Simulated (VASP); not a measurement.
**WTe2 monolayer: G0W0 gap of a sheet against vacuum**

How does the G0W0 gap of a single sheet of WTe2 monolayer depend on the vacuum between its repeats?

Program: VASP 6.6.1. Level of theory: PBE, no spin polarisation; plane waves and PAW (W, Te), in the first sound run; inputs show where later runs differ. Results are calculated unless marked as measured.

### 1. Starting point

The cell holds 3 atoms: 1 W and 2 Te. Its edges and angles: a = 3.550 Å, b = 3.550 Å, c = 12.000 Å, α = 90.0°, β = 90.0°, γ = 120.0°. Vacuum lies along c.

As a file:

```xyz
3
Lattice="3.5500 0.0000 0.0000 -1.7750 3.0744 0.0000 0.0000 0.0000 12.0000" Properties=species:S:1:pos:R:3
W     0.0000    2.0496    6.0000
Te    1.7750    1.0248    7.8100
Te    1.7750    1.0248    4.1900
```

### 2. Relaxation

The atoms are relaxed first inside the given cell, which is kept (ISIF = 2), since band edges depend on the positions.

File INCAR:

```
SYSTEM = Te2W
PREC = Accurate
ENCUT = 400
EDIFF = 1E-06
NELM = 100
ISMEAR = 0
SIGMA = 0.05
LREAL = .FALSE.
ALGO = Normal
GGA = PE
NBANDS = 15
LASPH = .TRUE.
LWAVE = .FALSE.
LCHARG = .FALSE.
KPAR = 4
IBRION = 2
NSW = 60
ISIF = 2
EDIFFG = -0.01
```

File POSCAR:

```
Te2W
1.0
    3.5500000000      0.0000000000      0.0000000000
   -1.7750000000      3.0743901834      0.0000000000
    0.0000000000      0.0000000000     12.0000000000
W Te
1 2
Direct
    0.3333333333      0.6666666667      0.5000000000
    0.6666666667      0.3333333333      0.6508333334
    0.6666666667      0.3333333333      0.3491666666
```

File KPOINTS:

```
Automatic mesh
0
Gamma
7 7 1
0 0 0
```

PAW data sets: W and Te (PBE family, release 64).

Command:

```console
$ mpirun -np 8 vasp_std
```

What it wrote:

```text
[banner, memory and clock lines left out]
running    8 mpi-ranks, on    1 nodes
 distrk:  each k-point on    2 cores,    4 groups
 distr:  one band on    1 cores,    2 groups

 POSCAR found type information on POSCAR W Te
 POSCAR found :  2 types and       3 ions
|                                                                             |
|           W    W    AA    RRRRR   N    N  II  N    N   GGGG   !!!           |
|           W    W   A  A   R    R  NN   N  II  NN   N  G    G  !!!           |
|           W    W  A    A  R    R  N N  N  II  N N  N  G       !!!           |
|           W WW W  AAAAAA  RRRRR   N  N N  II  N  N N  G  GGG   !            |
|           WW  WW  A    A  R   R   N   NN  II  N   NN  G    G                |
|           W    W  A    A  R    R  N    N  II  N    N   GGGG   !!!           |
|                                                                             |
|     For optimal performance we recommend to set                             |
|       NCORE = 2 up to number-of-cores-per-socket                            |
|     NCORE specifies how many cores store one orbital (NPAR=cpu/NCORE).      |
|     This setting can greatly improve the performance of VASP for DFT.       |
|     The default, NCORE=1 might be grossly inefficient on modern             |
|     multi-core architectures or massively parallel machines. Do your        |
|     Unfortunately you need to use the default for GW and RPA                |
|     calculations (for HF NCORE is supported but not extensively tested      |
|     yet).                                                                   |
|                                                                             |

 LDA part: xc-table for (Slater+PW92), standard interpolation
|                                                                             |
|           W    W    AA    RRRRR   N    N  II  N    N   GGGG   !!!           |
|           W    W   A  A   R    R  NN   N  II  NN   N  G    G  !!!           |
|           W    W  A    A  R    R  N N  N  II  N N  N  G       !!!           |
|           W WW W  AAAAAA  RRRRR   N  N N  II  N  N N  G  GGG   !            |
|           WW  WW  A    A  R   R   N   NN  II  N   NN  G    G                |
|           W    W  A    A  R    R  N    N  II  N    N   GGGG   !!!           |
|                                                                             |
|     The number of bands has been changed from the values supplied in        |
|     The orbitals not found in the WAVECAR file will be initialized with     |
|     random numbers, which is usually adequate. For correlated               |
|     calculations, however, you should redo the groundstate calculation.     |
|     I found NBANDS = 15. Now, NBANDS = 16.                                  |
|                                                                             |

 POSCAR, INCAR and KPOINTS ok, starting setup
 FFT: planning ... GRIDC
 FFT: planning ... GRID_SOFT
 FFT: planning ... GRID
 WAVECAR not read
 entering main loop
       N       E                     dE             d eps       ncg     rms          rms(c)
DAV:   1     0.762296186377E+02    0.76230E+02   -0.55261E+03   256   0.706E+02
DAV:   2    -0.142222667544E+02   -0.90452E+02   -0.84961E+02   376   0.147E+02
DAV:   3    -0.200951840472E+02   -0.58729E+01   -0.58197E+01   328   0.420E+01
DAV:   4    -0.202358187873E+02   -0.14063E+00   -0.14058E+00   392   0.713E+00
DAV:   5    -0.202367753491E+02   -0.95656E-03   -0.95656E-03   376   0.599E-01    0.189E+01
DAV:   6    -0.197013048163E+02    0.53547E+00   -0.17078E+00   376   0.765E+00    0.874E+00
DAV:   7    -0.195969614755E+02    0.10434E+00   -0.11072E+00   328   0.667E+00    0.440E+00
DAV:   8    -0.194838633814E+02    0.11310E+00   -0.19178E-01   328   0.323E+00    0.714E-01
DAV:   9    -0.194828240335E+02    0.10393E-02   -0.43163E-02   312   0.115E+00    0.335E-01
DAV:  10    -0.194810471957E+02    0.17768E-02   -0.24326E-03   336   0.302E-01    0.255E-01
DAV:  11    -0.194806569446E+02    0.39025E-03   -0.50825E-04   328   0.117E-01    0.125E-01
DAV:  12    -0.194808123908E+02   -0.15545E-03   -0.62290E-04   264   0.134E-01    0.686E-02
DAV:  13    -0.194809773693E+02   -0.16498E-03   -0.11372E-04   288   0.694E-02    0.291E-02
DAV:  14    -0.194810562999E+02   -0.78931E-04   -0.55808E-05   272   0.483E-02    0.213E-02
DAV:  15    -0.194810572696E+02   -0.96971E-06   -0.20275E-06   344   0.993E-03
   1 F= -.19481057E+02 E0= -.19481057E+02  d E =-.194811E+02
 curvature:   0.00 expect dE= 0.000E+00 dE for cont linesearch  0.000E+00
 trial: gam= 0.00000 g(F)=  0.876E-04 g(S)=  0.000E+00 ort = 0.000E+00 (trialstep = 0.100E+01)
 search vector abs. value=  0.876E-04
 bond charge predicted
       N       E                     dE             d eps       ncg     rms          rms(c)
DAV:   1    -0.194811105853E+02   -0.54285E-04   -0.18120E-03   256   0.217E-01    0.268E-02
DAV:   2    -0.194811123732E+02   -0.17879E-05   -0.76138E-05   336   0.572E-02    0.277E-02
DAV:   3    -0.194811115076E+02    0.86562E-06   -0.30834E-06   312   0.122E-02
   2 F= -.19481112E+02 E0= -.19481112E+02  d E =-.542380E-04
 trial-energy change:   -0.000054  1 .order   -0.000056   -0.000088   -0.000023
 step:   1.3664(harm=  1.3664)  dis= 0.00199  next Energy=   -19.481117 (dE=-0.599E-04)
 reached required accuracy - stopping structural energy minimisation
```

The job ended after 7.2 s (8 MPI ranks of Intel Xeon Platinum 8559C (Emerald Rapids), shared host; peak memory 1.5 GiB).

The logs omit lines about the potential files and the build; timing stands in the text.

From OUTCAR (step 2):

```text
ion  position               nearest neighbor table
   1  0.333  0.667  0.500-   2 2.73   3 2.73   2 2.73   3 2.73   2 2.73   3 2.73
   2  0.667  0.333  0.651-   1 2.73   1 2.73   1 2.73   3 3.62
   3  0.667  0.333  0.349-   1 2.73   1 2.73   1 2.73   2 3.62

  LATTYP: Found a hexagonal cell.
 ALAT       =     3.5500000000
 C/A-ratio  =     3.3802816901

 Subroutine GETGRP returns: Found 12 space group operations
 (whereof 12 operations were pure point group operations)

The static configuration has the point symmetry D_3h.

 Found      8 irreducible k-points:

   k-points           NKPTS =      8   k-points in BZ     NKDIM =      8   number of bands    NBANDS=     16

   dimension x,y,z NGX =    24 NGY =   24 NGZ =   80
   dimension x,y,z NGXF=    48 NGYF=   48 NGZF=  160

   ENCUT  =  400.0 eV  29.40 Ry    5.42 a.u.   5.79  5.79 19.57*2*pi/ulx,y,z

   NELECT =      18.0000    total number of electrons

 k-points in reciprocal lattice and weights: Automatic mesh
   0.00000000  0.00000000  0.00000000       0.020
   0.14285714 -0.00000000  0.00000000       0.122
   0.28571429 -0.00000000  0.00000000       0.122
   0.42857143 -0.00000000  0.00000000       0.122
   0.14285714  0.14285714  0.00000000       0.122
   0.28571429  0.14285714  0.00000000       0.245
   0.42857143  0.14285714  0.00000000       0.122
   0.28571429  0.28571429  0.00000000       0.122

 average (electrostatic) potential at core
       1 -43.5587       2 -92.1406       3 -92.1406

 E-fermi :   2.1658

 k-point     1 :       0.0000    0.0000    0.0000
  band No.  band energies     occupation
    ...
      5       0.2715      2.00000
      6       0.2715      2.00000
      7       1.1827      2.00000
      8       1.1827      2.00000
      9       1.5662      2.00000
     10       5.1738      0.00000
     11       5.1738      0.00000
     12       5.4414      0.00000
     13       5.4414      0.00000
     14       5.6985      0.00000
    ...

 k-point     2 :       0.1429   -0.0000    0.0000
  band No.  band energies     occupation
    ...
      5      -0.2772      2.00000
      6       0.5064      2.00000
      7       0.8014      2.00000
      8       1.1279      2.00000
      9       1.5070      2.00000
     10       4.2551      0.00000
     11       4.4861      0.00000
     12       4.9269      0.00000
     13       5.4667      0.00000
     14       6.1730      0.00000
    ...

 k-point     3 :       0.2857   -0.0000    0.0000
  band No.  band energies     occupation
    ...
      5      -1.3396      2.00000
      6       0.1311      2.00000
      7       0.5790      2.00000
      8       1.0656      2.00000
      9       1.0659      2.00000
     10       3.6541      0.00000
     11       4.1525      0.00000
     12       4.6653      0.00000
     13       5.8606      0.00000
     14       6.8410      0.00000
    ...

  Total        0.0393758      0.0393758      0.0416981      0.0000000     -0.0000000      0.0000000
  in kB        0.4816945      0.4816945      0.5101036      0.0000000     -0.0000000      0.0000000
  external PRESSURE =       0.4911642 kB  Pullay stress =       0.0000000 kB

  energy-cutoff  :      400.00
  volume of cell :      130.97
      direct lattice vectors                 reciprocal lattice vectors
     3.550000000  0.000000000  0.000000000     0.281690141  0.162633879  0.000000000
    -1.775000000  3.074390183  0.000000000     0.000000000  0.325267757  0.000000000
     0.000000000  0.000000000 12.000000000     0.000000000  0.000000000  0.083333333

 POSITION                                       TOTAL-FORCE (eV/Angst)
 -----------------------------------------------------------------------------------
     -0.00000      2.04959      6.00000        -0.000000     -0.000000      0.000000
      1.77500      1.02480      7.81145         0.000000      0.000000      0.008080
      1.77500      1.02480      4.18855         0.000000      0.000000     -0.008080
 -----------------------------------------------------------------------------------
    total drift:                                0.000000     -0.000000      0.000000

  FREE ENERGIE OF THE ION-ELECTRON SYSTEM (eV)
  ---------------------------------------------------
  free  energy   TOTEN  =       -19.4811115076 eV

  energy  without entropy=      -19.4811115076  energy(sigma->0) =      -19.48111151

 reached required accuracy - stopping structural energy minimisation

[... 3 further parts left out ...]
```

CONTCAR:

```
Te2W
   1.00000000000000
     3.5499999999999998    0.0000000000000000    0.0000000000000000
    -1.7749999999999999    3.0743901833999998    0.0000000000000000
     0.0000000000000000    0.0000000000000000   12.0000000000000000
  W               Te
     1     2
Direct
     0.3333333332999970    0.6666666667000030    0.5000000000000000
     0.6666666667000030    0.3333333332999970    0.6509544716441015
     0.6666666667000030    0.3333333332999970    0.3490455283558986
```

The data set W keeps the semicore shell frozen, which is cheaper and a little less accurate. The run keeps the 12 symmetry operations of its start, so it cannot find a distortion of lower symmetry.

No atom moved by 0.005 Å in the relaxation.

Numbers from this step:

```yaml
free_energy_toten: -19.48 eV
fermi_energy: 2.166 eV
```

At PBE, with these data sets, the largest force is down to 0.0081 eV/Å.

[end of part 1 of 5]

[Lines on the potential files, build, host, timing and source positions are cut from VASP's logs without a mark.]

[Logs are printed without paths, hosts, clocks, repeated set-up lines and the standing remarks that a program may print on its own settings, such as how far it seeks lower states.]

[Hosts, paths, dates, database ids (printed as entryN), source tags and the programs' standing remarks are cut or masked in the printed files.]

[Pressures printed for these runs are not shown converged in the cutoff: they can be off by several GPa and have the wrong sign.]

[In band tables of VASP the shares of atoms and orbitals are scaled to a sum of 1 inside the atoms' spheres.]
